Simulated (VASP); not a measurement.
# YMgF3: single point with PBE

Crystal: YMgF3.

```xyz
5
Lattice="3.9390 0.0000 0.0000 0.0000 3.9390 0.0000 0.0000 0.0000 3.9390" Properties=species:S:1:pos:R:3 pbc="T T T"
Y     1.9695    1.9695    1.9695
Mg    0.0000    0.0000    0.0000
F     1.9695    1.9695    0.0000
F     1.9695    0.0000    1.9695
F     0.0000    1.9695    1.9695
```

The cell was built by a generator and needn't be a form met in nature.

The cell isn't the ideal one: species swapped into the RbBiO3 type (Pm-3m, No. 221).

```
Program             : VASP 6.6.1
Task                : single point
Functional          : PBE
Potentials or basis : VASP PAW PBE potentials, release 64 (Y_sv, Mg, F)
Cutoff              : 520 eV
k mesh              : 4 × 4 × 4
Occupations         : gaussian, width 0.1 eV
Spin                : no spin polarisation
```

```json
{"Pressure": "66.0 GPa", "Band gap on the k mesh": "0.31 eV, indirect (least direct gap 1.31 eV)"}
```

Levels at points of the mesh, in eV from the valence-band top:
| k point | band 13 | band 14 | band 15 | band 16 | band 17 | band 18 | band 19 | band 20 | band 21 | band 22 |
| --- | --- | --- | --- | --- | --- | --- | --- | --- | --- | --- |
| (0.00, 0.00, 0.00) | -8.89 | -7.62 | -7.62 | -7.62 | -3.60 | 1.06 | 1.06 | 1.06 | 4.20 | 4.20 |
| (0.50, 0.00, 0.00) | -9.03 | -9.03 | -7.61 | -7.61 | -1.00 | 0.31 | 1.33 | 2.26 | 2.26 | 6.03 |
| (0.50, 0.50, 0.00) | -9.32 | -9.32 | -8.16 | -7.61 | 0.00 | 2.02 | 2.02 | 2.84 | 2.84 | 4.62 |
| (0.50, 0.50, 0.50) | -10.16 | -8.15 | -8.15 | -8.15 | -0.66 | 2.95 | 2.95 | 2.95 | 6.15 | 6.15 |

It took 13 s on 1 thread of Intel(R) Xeon(R) 6975P-C (Granite Rapids), on a shared host, peak memory 0.18 GiB.

Caveat: the pressure on the cell as given is tens of GPa. A k mesh can miss the band edges.
